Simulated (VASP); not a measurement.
# BeAs3Br (P1) in VASP: single point with r2SCAN

Aim: the single point of BeAs3Br with r2SCAN.

Everything below comes from runs of VASP 6.6.1. Logs are shortened: lines on timing, memory, paths and dates and some standing lists are left out, and cuts for length are marked.

### 1 The structure

The typed cell holds 5 atoms: a = 4.042 Å, b = 4.002 Å, c = 4.172 Å, α = 88.32°, β = 90.73°, γ = 88.88°.

The cell was built by a generator and needn't be a form met in nature.

### 2 Single point, r2SCAN

Contents of POSCAR:

```
BeAs3Br
1.0
    4.0419056000      0.0393895100     -0.0265985400
    0.0393895100      4.0013234800      0.0599713800
   -0.0265985400      0.0599713800      4.1712547100
Br Be As
1 1 3
Direct
    0.4941180000      0.5144920000      0.4974730000
    0.0098360000      0.0074760000      0.9945940000
    0.0001180000      0.0088950000      0.4941930000
    0.4922080000      0.0020280000      0.9908800000
    0.9909770000      0.5108760000      0.9857140000
```

Contents of INCAR.step1:

```
SYSTEM = BeAs3Br
ALGO = Normal
EDIFF = 1E-4
ENCUT = 520
GGA = PE
ISMEAR = -1
LASPH = .TRUE.
LCHARG = .FALSE.
LREAL = .FALSE.
LWAVE = .TRUE.
NBANDS = 20
NELM = 100
PREC = Accurate
SIGMA = 0.0591
```

Contents of INCAR.step2:

```
SYSTEM = BeAs3Br
ALGO = Normal
EDIFF = 1E-7
ENCUT = 520
ISIF = 2
ISMEAR = -1
ISTART = 1
LASPH = .TRUE.
LCHARG = .TRUE.
LELF = .TRUE.
LMIXTAU = .TRUE.
LREAL = .FALSE.
LVHAR = .TRUE.
LWAVE = .FALSE.
METAGGA = R2SCAN
NBANDS = 20
NELM = 100
PREC = Accurate
SIGMA = 0.0591
```

Contents of KPOINTS:

```
Automatic mesh
0
Gamma
  5 5 4
  0 0 0.5
```

Potentials or basis: VASP PAW PBE potentials, release 64 (Br, Be, As).

Run with:

```
> cat potpaw_PBE.64/Br/POTCAR potpaw_PBE.64/Be/POTCAR potpaw_PBE.64/As/POTCAR > POTCAR
> cp INCAR.step1 INCAR
> mpirun -np 1 vasp_std > vasp.out
> cp INCAR.step2 INCAR
> mpirun -np 1 vasp_std > vasp.out
```

OUTCAR:

```text
SYSTEM = BeAs3Br
   EDIFF = 1E-7
   ENCUT = 520
   ISIF = 2
   ISMEAR = -1
   ISTART = 1
   LASPH = .TRUE.
   LREAL = .FALSE.
   METAGGA = R2SCAN
   NELM = 100
   PREC = Accurate

 ion  position               nearest neighbor table
   1  0.494  0.514  0.497-   3 2.78   4 2.83   5 2.84   3 2.85
   2  0.010  0.007  0.995-   4 1.95   5 1.99   5 2.01   3 2.09   3 2.09   4 2.09
   3  0.000  0.009  0.494-   2 2.09   2 2.09   1 2.78   5 2.82   1 2.85   4 2.85   5 2.88   4 2.91
                             5 2.91   4 2.92
   4  0.492  0.002  0.991-   2 1.95   2 2.09   5 2.79   1 2.83   5 2.84   5 2.85   3 2.85   5 2.89
                             3 2.91   3 2.92
   5  0.991  0.511  0.986-   2 1.99   2 2.01   4 2.79   3 2.82   1 2.84   4 2.84   4 2.85   3 2.88
                             4 2.89   3 2.91

  LATTYP: Found a triclinic cell.
 ALAT       =     5.8459491495
 B/A-ratio  =     0.6914505987
 C/A-ratio  =     1.6008995129
 COS(alpha) =     0.0030919440
 COS(beta)  =     0.6472815839
 COS(gamma) =     0.7005954188

  Lattice vectors:

 A1 = (   4.0685041400,  -0.0205818700,  -4.1978532500)
 A2 = (   4.0419056000,   0.0393895100,  -0.0265985400)
 A3 = (   0.0138075700,  -4.1212662400,  -8.4024808000)

Analysis of symmetry for initial positions (statically):
=====================================================================
 Subroutine PRICEL returns:
 Original cell was already a primitive cell.

 Routine SETGRP: Setting up the symmetry group for a
 triclinic supercell.

 Subroutine GETGRP returns: Found  1 space group operations
 (whereof  1 operations were pure point group operations)
 out of a pool of  2 trial point group operations.

The static configuration has the point symmetry C_1 .

Analysis of symmetry for dynamics (positions and initial velocities):
=====================================================================
 Subroutine PRICEL returns:
 Original cell was already a primitive cell.

 Routine SETGRP: Setting up the symmetry group for a
 triclinic supercell.

 Subroutine GETGRP returns: Found  1 space group operations
 (whereof  1 operations were pure point group operations)
 out of a pool of  2 trial point group operations.

The dynamic configuration has the point symmetry C_1 .

 Subroutine INISYM returns: Found  1 space group operations
 (whereof  1 operations are pure point group operations),
 and found     1 'primitive' translations

----------------------------------------------------------------------------------------

                                     Primitive cell

  volume of cell :      67.4376

  direct lattice vectors                    reciprocal lattice vectors
     4.041905600  0.039389510 -0.026598540     0.247442644 -0.002460034  0.001613218
     0.039389510  4.001323480  0.059971380    -0.002460034  0.249995632 -0.003609949
    -0.026598540  0.059971380  4.171254710     0.001613218 -0.003609949  0.239798208

  length of vectors
     4.042185040  4.001966728  4.171770596     0.247460131  0.250033797  0.239830804

  position of ions in fractional coordinates (direct lattice)
     0.494118000  0.514492000  0.497473000
     0.009836000  0.007476000  0.994594000
     0.000118000  0.008895000  0.494193000
     0.492208000  0.002028000  0.990880000
     0.990977000  0.510876000  0.985714000

  ion indices of the primitive-cell ions
   primitive index   ion index
                 1           1
                 2           2
                 3           3
                 4           4
                 5           5

----------------------------------------------------------------------------------------

 KPOINTS: Automatic mesh

Automatic generation of k-mesh.
 Grid dimensions read from file:
 generate k-points for:    5    5    4

 Generating k-lattice:

  Cartesian coordinates                     Fractional coordinates (reciprocal lattice)
     0.049488529 -0.000492007  0.000322644     0.200000000 -0.000000000  0.000000000
    -0.000492007  0.049999126 -0.000721990     0.000000000  0.200000000  0.000000000
     0.000403305 -0.000902487  0.059949552     0.000000000  0.000000000  0.250000000

  Length of vectors
     0.049492026  0.050006759  0.059957701

  Shift w.r.t. Gamma in fractional coordinates (k-lattice)
     0.000000000  0.000000000  0.500000000

 Subroutine IBZKPT returns following result:
 ===========================================

 Found     50 irreducible k-points:

 Following reciprocal coordinates:
            Coordinates               Weight
 -0.000000 -0.000000  0.125000      2.000000
  0.200000 -0.000000  0.125000      2.000000
  0.400000 -0.000000  0.125000      2.000000
 -0.400000 -0.000000  0.125000      2.000000
 -0.200000  0.000000  0.125000      2.000000
  0.000000  0.200000  0.125000      2.000000
[... 16 lines left out ...]
  0.400000 -0.200000  0.125000      2.000000
 -0.400000 -0.200000  0.125000      2.000000
 [... further k-points ...]
   k-points           NKPTS =     50   k-points in BZ     NKDIM =     50   number of bands    NBANDS=     20
   number of dos      NEDOS =    301   number of ions     NIONS =      5
   total plane-waves  NPLWV =  28800
   dimension x,y,z NGX =    30 NGY =   30 NGZ =   32
   dimension x,y,z NGXF=    60 NGYF=   60 NGZF=   64
   ions per type =               1   1   3
   NGX,Y,Z   is equivalent  to a cutoff of  12.34, 12.46, 12.75 a.u.
   NGXF,Y,Z  is equivalent  to a cutoff of  24.68, 24.92, 25.50 a.u.
 SYSTEM =  BeAs3Br
   PREC   = accura    normal or accurate (medium, high low for compatibility)
   ISTART =      1    job   : 0-new  1-cont  2-samecut
   ICHARG =      0    charge: 1-file 2-atom 10-const
   ISPIN  =      1    spin polarized calculation?
   LNONCOLLINEAR =      F non collinear calculations
   LSORBIT =      F    spin-orbit coupling
   LASPH  =      T    aspherical Exc in radial PAW
   ENCUT  =  520.0 eV  38.22 Ry    6.18 a.u.   7.52  7.44  7.76*2*pi/ulx,y,z
   NELM   =    100;   NELMIN=  2; NELMDL=  0     # of ELM steps
   EDIFF  = 0.1E-06   stopping-criterion for ELM
   LREAL  =      F    real-space projection
   EDIFFG = 0.1E-05   stopping-criterion for IOM
   NSW    =      0    number of steps for IOM
   IBRION =     -1    ionic relax: 0-MD 1-quasi-New 2-CG
   NFREE  =      0    steps in history (QN), initial steepest desc. (CG)
   ISIF   =      2    stress and relaxation
   ISYM   =      2    0-nonsym 1-usesym 2-fastsym
   POTIM  = 0.5000    time-step for ionic-motion
   TEBEG  =    0.0;   TEEND  =   0.0 temperature during run
   PSTRESS=    0.0 pullay stress
   NELECT =      24.0000    total number of electrons
   NUPDOWN=      -1.0000    fix difference up-down
   EMIN   =  10.00;   EMAX   =-10.00  energy-range for DOS
   EFERMI =   0.00;   METHOD = LEGACY
   ISMEAR =    -1;   SIGMA  =   0.06  broadening in eV -4-tet -1-fermi 0-gaus
   EFERMI_NEDOS =   21; number of points for ismear=-14 and -15
   IALGO  =     38    algorithm
   IMIX   =      4    mixing-type and parameters
     AMIX     =   0.40;   BMIX     =  1.00
     AMIX_MAG =   1.60;   BMIX_MAG =  1.00
  volume/ion in A,a.u.               =      13.49        91.02
  Fermi-wavevector in a.u.,A,eV,Ry     =   1.160142  2.192351 18.312484  1.345930
  Thomas-Fermi vector in A             =   2.296728
   LORBIT       =      0    0 simple, 1 ext, 2 COOP (PROOUT), +10 PAW based schemes
   METAGGA = R2SCAN    functional components
   LHFCALC =     F    Hartree Fock is set to
   AEXX    =    0.0000 exact exchange contribution
   IVDW    =     0    specifies the selected vdW correction
   LEPSILON=     F    determine dielectric tensor
   LRPA    =     F    only Hartree local field effects (RPA)
 non-spin polarized calculation
  energy-cutoff  :      520.00
  volume of cell :       67.44
 maximum number of plane-waves:      1832
 NGX is ok and might be reduce to    30
   NGX = 15   NGY = 15   NGZ = 15

 number of electron      23.9999999 magnetization

 Free energy of the ion-electron system (eV)
  ---------------------------------------------------
  ext. energy  EPLUGINS =         0.00000000
  ---------------------------------------------------
  free energy    TOTEN  =       -54.81258635 eV

  energy without entropy =      -54.77282689  energy(sigma->0) =      -54.79270662

 E-fermi :   8.9597     XC(G=0): -12.3415

 val. band max:        8.9537985920   @ k =   0.2000  -0.4000   0.3750
 cond. band min:       8.9720098659   @ k =  -0.2000   0.2000   0.1250
 fundamental gap:      0.0182112740
 Fermi energy:         8.9597222311

 k-point     1 :      -0.0000   -0.0000    0.1250
  band No.  band energies     occupation
      1     -10.1539      2.00000
      2      -5.3250      2.00000
      3      -1.7789      2.00000
      4      -0.3131      2.00000
      5       0.5937      2.00000
      6       0.6524      2.00000
[... 12 lines left out ...]
     19      14.5841      0.00000
     20      14.7408      0.00000

 k-point     2 :       0.2000   -0.0000    0.1250
  band No.  band energies     occupation
      1      -9.8824      2.00000
      2      -5.5777      2.00000
      3      -2.7306      2.00000
      4      -1.1016      2.00000
      5       1.0089      2.00000
      6       1.8272      2.00000
[... 12 lines left out ...]
     19      15.3419      0.00000
     20      16.2451      0.00000

 k-point     3 :       0.4000   -0.0000    0.1250
  band No.  band energies     occupation
      1      -9.2679      2.00000
      2      -6.4352      2.00000
      3      -3.4368      2.00000
      4      -1.0344      2.00000
      5       2.0131      2.00000
      6       2.3985      2.00000
[... 12 lines left out ...]
     19      17.6446      0.00000
     20      17.9003      0.00000

 k-point     4 :      -0.4000   -0.0000    0.1250
  band No.  band energies     occupation
      1      -9.2787      2.00000
      2      -6.4138      2.00000
      3      -3.4097      2.00000
      4      -1.0458      2.00000
      5       1.9688      2.00000
      6       2.2722      2.00000
[... 429 lines left out ...]
 k-point    23 :       0.4000   -0.2000    0.1250
  band No.  band energies     occupation
      1      -9.0451      2.00000
      2      -6.1594      2.00000
      3      -3.7542      2.00000
      4      -1.9690      2.00000
      5       1.1532      2.00000
      6       2.2286      2.00000
[... 12 lines left out ...]
     19      18.0668      0.00000
     20      18.3307      0.00000

 k-point    24 :      -0.4000   -0.2000    0.1250
  band No.  band energies     occupation
      1      -9.0794      2.00000
      2      -6.0970      2.00000
      3      -3.6989      2.00000
      4      -1.9329      2.00000
      5       1.0420      2.00000
      6       2.0426      2.00000
[... 12 lines left out ...]
     19      18.2192      0.00000
     20      18.5775      0.00000

 [... further k-points ...]

------------------------ aborting loop because EDIFF is reached ----------------------------------------

  FORCE on cell =-STRESS in cart. coord.  units (eV):
  Direction    XX          YY          ZZ          XY          YZ          ZX
  --------------------------------------------------------------------------------------
  -------------------------------------------------------------------------------------
  Total       21.9328060     21.7612641     19.6138095      0.3014313      0.5486722      0.0874602
  in kB      521.0777725    517.0022962    465.9832474      7.1613802     13.0353075      2.0778725
  external PRESSURE =     501.3544387 kB  Pullay stress =       0.0000000 kB

 VOLUME and BASIS-vectors are now :
 -----------------------------------------------------------------------------
  energy-cutoff  :      520.00
  volume of cell :       67.44
      direct lattice vectors                 reciprocal lattice vectors
     4.041905600  0.039389510 -0.026598540     0.247442644 -0.002460034  0.001613218
     0.039389510  4.001323480  0.059971380    -0.002460034  0.249995632 -0.003609949
    -0.026598540  0.059971380  4.171254710     0.001613218 -0.003609949  0.239798208

 POSITION                                       TOTAL-FORCE (eV/Angst)
 -----------------------------------------------------------------------------------
      2.00421      2.10795      2.09280         0.024372     -0.183262     -0.227727
      0.01360      0.08995      4.14889        -1.403427      0.305643      0.102000
     -0.01232      0.06523      2.06194        -0.141271      0.049831     -0.004328
      1.96318      0.08693      4.12024         1.664045      0.087614      0.042564
      3.99934      2.14233      4.11594        -0.143718     -0.259826      0.087491
 -----------------------------------------------------------------------------------
    total drift:                                0.000214      0.000127      0.000407

  FREE ENERGIE OF THE ION-ELECTRON SYSTEM (eV)
  ---------------------------------------------------
  free  energy   TOTEN  =       -54.8125863478 eV

  energy  without entropy=      -54.7728268936  energy(sigma->0) =      -54.79270662
```

Wall time 2.5 min (1 thread of Intel Xeon Platinum 8488C (Sapphire Rapids), shared host); peak memory 0.22 GiB.

Results:

```yaml
Free_energy: -54.8126 eV
Pressure: 50.1 GPa
Largest_force: 1.667 eV/Å
Band_gap_on_the_k_mesh: none (metal or under the smearing width)
```

Forces on the atoms (eV/Å):
```
Br   0.024 -0.183 -0.228
Be  -1.403  0.306  0.102
As  -0.141  0.050 -0.004
As   1.664  0.088  0.043
As  -0.144 -0.260  0.087
```

Levels at points of the mesh, in eV from the Fermi level:
```csv
k point,band 10,band 11,band 12,band 13,band 14,band 15
"(0.00, 0.00, 0.12)",-3.47,-0.14,0.26,0.59,3.49,3.91
```

Caveat: the k mesh is coarse (spacing up to 0.38 Å⁻¹), so the values aren't converged; the pressure on the cell as given is tens of GPa; the PAW data sets were made with another functional, which shifts forces and pressure a little.
